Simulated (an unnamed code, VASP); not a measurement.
# HC2 (zigzag C ribbon N=2 H edges): VASP beside the unnamed code, part 2 of 2

One calculation is typed for both programs; each brings its own data sets. How far apart do they land? Of the first pair: The structure shown is the start of the unnamed-code relaxation below; VASP solves that cell, so the two are compared at the walk's first step.

VASP 6.6.1 and the unnamed code.

So far: The starting structure; the unnamed code: relaxation, PBE.

## Step 3: VASP: single point, PBE, start cell, pair 1

Level of this step: PBE, zero-moment start; plane waves and PAW (H, C) (VASP).

The same cell, functional, mesh and smearing now go to VASP, with its own data sets.

Lines of VASP's logs that name or quote its potential files are left out.

File INCAR:

```
SYSTEM = HC2
PREC = Accurate
ENCUT = 520
EDIFF = 1E-06
NELM = 200
ISMEAR = -1
SIGMA = 0.05
LREAL = .FALSE.
ALGO = Normal
GGA = PE
NBANDS = 18
ISPIN = 2
MAGMOM = 0 0 -0 -0 0 0
LORBIT = 11
LWAVE = .FALSE.
LCHARG = .FALSE.
ISIF = 2
LASPH = .TRUE.
GGA_COMPAT = .FALSE.
KPAR = 2
```

File POSCAR:

```
HC2
1.0
   11.9800000000      0.0000000000      0.0000000000
    0.0000000000      7.0000000000      0.0000000000
    0.0000000000      0.0000000000      2.4595120000
H C
2 4
Direct
    0.2921535893      0.5000000000      0.0000000000
    0.7078464107      0.5000000000      0.0000000000
    0.3814691152      0.5000000000      0.0000000000
    0.6185308848      0.5000000000      0.0000000000
    0.4407345576      0.5000000000      0.5000000000
    0.5592654424      0.5000000000      0.5000000000
```

File KPOINTS:

```
Automatic mesh
0
Gamma
1 1 33
0 0 0
```

Potentials, in the order of the species: H and C (PBE family, release 64).

Command:

```
$ mpirun -np 2 vasp_std
```

Numbers of over 12 decimals in the logs are rounded to 6 here.

Log:

```text
[banner, memory and clock lines left out]
running    2 mpi-ranks, on    1 nodes
 distrk:  each k-point on    1 cores,    2 groups
 distr:  one band on    1 cores,    1 groups

 POSCAR found type information on POSCAR H C
 POSCAR found :  2 types and       6 ions
 LDA part: xc-table for (Slater+PW92), standard interpolation
 POSCAR, INCAR and KPOINTS ok, starting setup
 FFT: planning ... GRIDC
 FFT: planning ... GRID_SOFT
 FFT: planning ... GRID
 WAVECAR not read
 entering main loop
       N       E                     dE             d eps       ncg     rms          rms(c)
DAV:   1     0.120262339281E+03    0.12026E+03   -0.65495E+03  1224   0.734E+02
DAV:   2    -0.287671498287E+02   -0.14903E+03   -0.13460E+03  1814   0.167E+02
DAV:   3    -0.467853271472E+02   -0.18018E+02   -0.17928E+02  1572   0.671E+01
DAV:   4    -0.471780343155E+02   -0.39271E+00   -0.39178E+00  1704   0.125E+01
DAV:   5    -0.471875189196E+02   -0.94846E-02   -0.94790E-02  1684   0.181E+00    0.103E+01
DAV:   6    -0.443329441286E+02    0.28546E+01   -0.27234E+00  1580   0.859E+00    0.577E+00
DAV:   7    -0.433491412393E+02    0.98380E+00   -0.25784E+00  1596   0.823E+00    0.187E+00
DAV:   8    -0.433032424576E+02    0.45899E-01   -0.81044E-02  1666   0.161E+00    0.333E-01
DAV:   9    -0.432947827729E+02    0.84597E-02   -0.84815E-03  1640   0.528E-01    0.180E-01
DAV:  10    -0.432922256214E+02    0.25572E-02   -0.38765E-03  1354   0.361E-01    0.124E-01
DAV:  11    -0.432898491061E+02    0.23765E-02   -0.21565E-03  1268   0.241E-01    0.627E-02
DAV:  12    -0.432911388728E+02   -0.12898E-02   -0.15250E-04  1348   0.713E-02    0.461E-02
DAV:  13    -0.432939270856E+02   -0.27882E-02   -0.19961E-04  1472   0.832E-02    0.254E-02
DAV:  14    -0.432951898464E+02   -0.12628E-02   -0.11182E-04  1484   0.501E-02    0.147E-02
DAV:  15    -0.432959386704E+02   -0.74882E-03   -0.98449E-05  1372   0.435E-02    0.964E-03
DAV:  16    -0.432960411873E+02   -0.10252E-03   -0.10551E-05  1440   0.165E-02    0.525E-03
DAV:  17    -0.432961273432E+02   -0.86156E-04   -0.75246E-06  1284   0.128E-02    0.278E-03
DAV:  18    -0.432961676245E+02   -0.40281E-04   -0.43170E-06  1262   0.929E-03    0.125E-03
DAV:  19    -0.432961731375E+02   -0.55131E-05   -0.27812E-07  1196   0.275E-03    0.765E-04
DAV:  20    -0.432961783487E+02   -0.52112E-05   -0.38783E-07  1172   0.240E-03    0.478E-04
DAV:  21    -0.432961800261E+02   -0.16773E-05   -0.10115E-07  1080   0.124E-03    0.209E-04
DAV:  22    -0.432961809600E+02   -0.93396E-06   -0.66007E-08   998   0.769E-04
   1 F= -.43296181E+02 E0= -.43291879E+02  d E =-.860362E-02  mag=    -0.0000
```

OUTCAR, selected parts (step 3):

```text
ion  position               nearest neighbor table
   1  0.292  0.500  0.000-   3 1.07
   2  0.708  0.500  0.000-   4 1.07
   3  0.381  0.500  0.000-   1 1.07   5 1.42   5 1.42
   4  0.619  0.500  0.000-   2 1.07   6 1.42   6 1.42
   5  0.441  0.500  0.500-   3 1.42   3 1.42   6 1.42
   6  0.559  0.500  0.500-   4 1.42   4 1.42   5 1.42

  LATTYP: Found a simple orthorhombic cell.
 ALAT       =     2.4595120000
 B/A-ratio  =     2.8460930461
 C/A-ratio  =     4.8708849560

 Subroutine GETGRP returns: Found  8 space group operations
 (whereof  8 operations were pure point group operations)

The static configuration has the point symmetry D_2h.

 Found     17 irreducible k-points:

   k-points           NKPTS =     17   k-points in BZ     NKDIM =     17   number of bands    NBANDS=     18

   dimension x,y,z NGX =    90 NGY =   54 NGZ =   18
   dimension x,y,z NGXF=   180 NGYF=  108 NGZF=   36

   ENCUT  =  520.0 eV  38.22 Ry    6.18 a.u.  22.27 13.02  4.57*2*pi/ulx,y,z

   NELECT =      18.0000    total number of electrons

 k-points in reciprocal lattice and weights: Automatic mesh
   0.00000000  0.00000000  0.00000000       0.030
   0.00000000  0.00000000  0.03030303       0.061
   0.00000000  0.00000000  0.06060606       0.061
   0.00000000  0.00000000  0.09090909       0.061
   0.00000000  0.00000000  0.12121212       0.061
   0.00000000  0.00000000  0.15151515       0.061
   0.00000000  0.00000000  0.18181818       0.061
   0.00000000  0.00000000  0.21212121       0.061
   0.00000000  0.00000000  0.24242424       0.061
[...]
0.00000000  0.00000000  0.45454545       0.061
   0.00000000  0.00000000  0.48484848       0.061

 average (electrostatic) potential at core
       1 -40.8865       2 -40.8865       3 -57.2731       4 -57.2731       5 -57.5031
       6 -57.5031

 E-fermi :  -2.2263

 spin component 1
 k-point     1 :       0.0000    0.0000    0.0000
  band No.  band energies     occupation
    ...
      5      -8.6724      1.00000
      6      -7.5815      1.00000
      7      -6.4918      1.00000
      8      -6.1334      1.00000
      9      -5.8370      1.00000
     10       0.6255      0.00000
     11       0.9821      0.00000
     12       1.3311      0.00000
     13       1.5309      0.00000
     14       3.3226      0.00000
    ...

 k-point     2 :       0.0000    0.0000    0.0303
  band No.  band energies     occupation
    ...
      5      -8.6530      1.00000
      6      -7.6580      1.00000
      7      -6.4976      1.00000
      8      -6.1138      1.00000
      9      -5.9066      1.00000
     10       0.6451      0.00000
     11       0.9842      0.00000
     12       1.3520      0.00000
     13       1.5523      0.00000
     14       3.3448      0.00000
    ...

 k-point     3 :       0.0000    0.0000    0.0606
  band No.  band energies     occupation
    ...
      5      -8.5948      1.00000
      6      -7.8782      1.00000
      7      -6.5181      1.00000
      8      -6.1086      1.00000
      9      -6.0548      1.00000
     10       0.7037      0.00000
     11       0.9887      0.00000
     12       1.4145      0.00000
     13       1.6165      0.00000
     14       3.4111      0.00000
    ...

 k-point     4 :       0.0000    0.0000    0.0909
  band No.  band energies     occupation
    ...
      5      -8.4979      1.00000
      6      -8.2195      1.00000
      7      -6.5589      1.00000
      8      -6.4249      1.00000
      9      -5.9566      1.00000
     10       0.8009      0.00000
     11       0.9906      0.00000
     12       1.5179      0.00000
     13       1.7231      0.00000
     14       3.5207      0.00000
    ...

 k-point     5 :       0.0000    0.0000    0.1212
  band No.  band energies     occupation
    ...
      5      -8.6544      1.00000
      6      -8.3628      1.00000
      7      -6.8301      1.00000
      8      -6.6245      1.00000
      9      -5.8195      1.00000
     10       0.9357      0.00000
     11       0.9812      0.00000
     12       1.6614      0.00000
     13       1.8720      0.00000
     14       3.6725      0.00000
    ...

 k-point     6 :       0.0000    0.0000    0.1515
  band No.  band energies     occupation
    ...
      5      -9.1552      1.00000
      6      -8.1898      1.00000
      7      -7.2959      1.00000
      8      -6.7182      1.00000
      9      -5.6440      1.00000
     10       0.9483      0.00000
     11       1.1073      0.00000
     12       1.8441      0.00000
     13       2.0630      0.00000
     14       3.8657      0.00000
    ...

  Total        1.6494830      0.0723869     -0.8015455      0.0000000     -0.0000000      0.0000000
  in kB       12.8131117      0.5622983     -6.2263702      0.0000000     -0.0000000      0.0000000
  external PRESSURE =       2.3830133 kB  Pullay stress =       0.0000000 kB

  energy-cutoff  :      520.00
  volume of cell :      206.25
      direct lattice vectors                 reciprocal lattice vectors
    11.980000000  0.000000000  0.000000000     0.083472454  0.000000000  0.000000000
     0.000000000  7.000000000  0.000000000     0.000000000  0.142857143  0.000000000
     0.000000000  0.000000000  2.459512000     0.000000000  0.000000000  0.406584721

 POSITION                                       TOTAL-FORCE (eV/Angst)
 -----------------------------------------------------------------------------------
      3.50000      3.50000      0.00000        -0.726122      0.000000     -0.000000
      8.48000      3.50000      0.00000         0.726122      0.000000      0.000000
      4.57000      3.50000      0.00000         1.776368     -0.000000      0.000000
      7.41000      3.50000      0.00000        -1.776368     -0.000000      0.000000
      5.28000      3.50000      1.22976        -2.212615      0.000000      0.000000
      6.70000      3.50000      1.22976         2.212615      0.000000     -0.000000
 -----------------------------------------------------------------------------------
    total drift:                               -0.000000     -0.000000      0.000000

  FREE ENERGIE OF THE ION-ELECTRON SYSTEM (eV)
  ---------------------------------------------------
  free  energy   TOTEN  =       -43.2961809600 eV

  energy  without entropy=      -43.2875773423  energy(sigma->0) =      -43.29187915

 total charge
# of ion       s       p       d       tot
------------------------------------------
    1        0.662   0.051   0.000   0.712
    2        0.662   0.051   0.000   0.712
    3        0.867   1.756   0.000   2.623
    4        0.867   1.756   0.000   2.623
    5        0.865   1.782   0.000   2.647
    6        0.865   1.782   0.000   2.647
--------------------------------------------------
tot          4.786   7.178   0.000  11.964

 magnetization (x)
# of ion       s       p       d       tot
------------------------------------------
    1        0.000  -0.000   0.000   0.000
    2        0.000  -0.000   0.000   0.000
    3       -0.000  -0.000   0.000  -0.000
    4       -0.000  -0.000   0.000  -0.000
    5        0.000   0.000   0.000   0.000
    6        0.000   0.000   0.000   0.000
--------------------------------------------------
tot         -0.000  -0.000   0.000  -0.000

[... 6 further parts left out ...]
```

The gap is under twice the smearing width, so the edge states are partly filled and the run can't tell a small gap from a semimetal.

## Step 4: Side by side

Known differences besides the potentials themselves: the cutoff is 420 eV in the unnamed code and 520 eV in VASP. Total energies have different zeros and are not compared.

Forces (eV/Å; atoms numbered as in POSCAR):

| atom | unnamed code x, y, z | VASP x, y, z |
| --- | --- | --- |
| H1 | -0.711, 0.000, 0.000 | -0.726, 0.000, 0.000 |
| H2 | 0.711, 0.000, 0.000 | 0.726, 0.000, 0.000 |
| C3 | 1.807, 0.000, 0.000 | 1.776, 0.000, 0.000 |
| C4 | -1.807, 0.000, 0.000 | -1.776, 0.000, 0.000 |
| C5 | -2.214, 0.000, 0.000 | -2.213, 0.000, 0.000 |
| C6 | 2.214, 0.000, 0.000 | 2.213, 0.000, 0.000 |

The forces differ by 12 meV/Å r.m.s., which is 1.2 % of the r.m.s. force of 0.976 eV/Å (both taken over all components). Moments aren't recorded for both runs of this pair, so they may hold unlike magnetic states.

## Step 5: unnamed code: relaxation, PBE

This run makes the geometry at which the two programs are then compared. The cell compared in this pair holds 206.49 Å³, against 206.25 Å³ for the pair before.

The structure compared here is the end of the unnamed-code relaxation.

This is the run of step 2 again, met here at its other cell.

## Step 6: VASP: single point, PBE, cell relaxed in part, pair 2

The same cell, functional, mesh and smearing now go to VASP, with its own data sets.

INCAR: that of step 3 with these lines changed.

```diff
@@ -2,3 +2,3 @@
 PREC = Accurate
-ENCUT = 520
+ENCUT = 600
 EDIFF = 1E-06
```

File POSCAR:

```
HC2
1.0
   11.9800000000      0.0000000000      0.0000000000
    0.0000000000      7.0000000000      0.0000000000
    0.0000000000      0.0000000000      2.4622714877
H C
2 4
Direct
    0.2913380638      0.5000000000      0.0000000000
    0.7086619362      0.5000000000      0.0000000000
    0.3825480576      0.5000000000      0.0000000000
    0.6174519424      0.5000000000      0.0000000000
    0.4389655331      0.5000000000      0.5000000000
    0.5610344669      0.5000000000      0.5000000000
```

KPOINTS is that of step 3.

Command:

```
$ mpirun -np 2 vasp_std
```

Log:

```text
[... set-up lines as in an earlier step ...]
 entering main loop
       N       E                     dE             d eps       ncg     rms          rms(c)
DAV:   1     0.128689720206E+03    0.12869E+03   -0.69653E+03  1224   0.820E+02
DAV:   2    -0.279556359825E+02   -0.15665E+03   -0.14143E+03  1882   0.172E+02
DAV:   3    -0.468178820109E+02   -0.18862E+02   -0.18761E+02  1568   0.695E+01
DAV:   4    -0.472367844032E+02   -0.41890E+00   -0.41778E+00  1690   0.130E+01
[...]
DAV:  21    -0.433819700422E+02   -0.16655E-05   -0.10271E-07  1064   0.116E-03    0.209E-04
DAV:  22    -0.433819713833E+02   -0.13411E-05   -0.15267E-07   992   0.877E-04    0.122E-04
DAV:  23    -0.433819714839E+02   -0.10064E-06   -0.13405E-08  1230   0.359E-04
   1 F= -.43381971E+02 E0= -.43377614E+02  d E =-.871435E-02  mag=    -0.0000
```

OUTCAR, selected parts (step 6):

```text
  Total        0.0022292      0.0385142      0.0332523      0.0000000      0.0000000      0.0000000
  in kB        0.0172973      0.2988412      0.2580129      0.0000000      0.0000000      0.0000000
  external PRESSURE =       0.1913838 kB  Pullay stress =       0.0000000 kB

 POSITION                                       TOTAL-FORCE (eV/Angst)
 -----------------------------------------------------------------------------------
      3.49023      3.50000      0.00000        -0.014390     -0.000000      0.000000
      8.48977      3.50000      0.00000         0.014390     -0.000000      0.000000
      4.58293      3.50000      0.00000        -0.025414     -0.000000      0.000000
      7.39707      3.50000      0.00000         0.025414     -0.000000      0.000000
      5.25881      3.50000      1.23114         0.004440      0.000000     -0.000000
      6.72119      3.50000      1.23114        -0.004440      0.000000      0.000000
 -----------------------------------------------------------------------------------
    total drift:                                0.000000     -0.000000     -0.000000

  FREE ENERGIE OF THE ION-ELECTRON SYSTEM (eV)
  ---------------------------------------------------
  free  energy   TOTEN  =       -43.3819714839 eV

  energy  without entropy=      -43.3732571329  energy(sigma->0) =      -43.37761431

[... 2 parts as in an earlier step ...]

[... 2 further parts left out ...]
[key lines of the parts left out:]
E-fermi :  -2.3036
```

## Step 7: Comparison

What differs besides the data sets and the points named for the pairs above, as far as they apply: the cutoff is 420 eV in the unnamed code and 600 eV in VASP; the unnamed code's pressure holds a Pulay correction, VASP's none. Total energies have different zeros and are not compared.

Compared:

| quantity | unnamed code | VASP | difference |
| --- | --- | --- | --- |
| pressure (GPa) | 0.02 | 0.02 | +0.01 |

The largest component of a force difference here is 26 meV/Å.

## Step 8: Results

| Quantity | Value |
| --- | --- |
| r.m.s. force difference (single point, PBE, start cell, pair 1) | 1.2 % of the r.m.s. force |
| difference in pressure (single point, PBE, cell relaxed in part, pair 2) | 0.0055 GPa |
| r.m.s. force difference (single point, PBE, cell relaxed in part, pair 2) | 9.9 meV/Å |

What this shows: The r.m.s. force difference is 9.9 meV/Å (single point, PBE, cell relaxed in part, pair 2), within the 12 meV/Å picked in this series as the mark of a large difference. How closely two codes agree says nothing of how well the functional describes the real material.

[Lines on the potential files, build, host, timing and source positions are cut from VASP's logs without a mark.]

[Logs are printed without paths, hosts, clocks, repeated set-up lines and the standing remarks that a program may print on its own settings, such as how far it seeks lower states.]

[Hosts, paths, dates, database ids (printed as entryN), source tags and the programs' standing remarks are cut or masked in the printed files.]

[VASP runs that did not converge can be left out without a line of their own.]
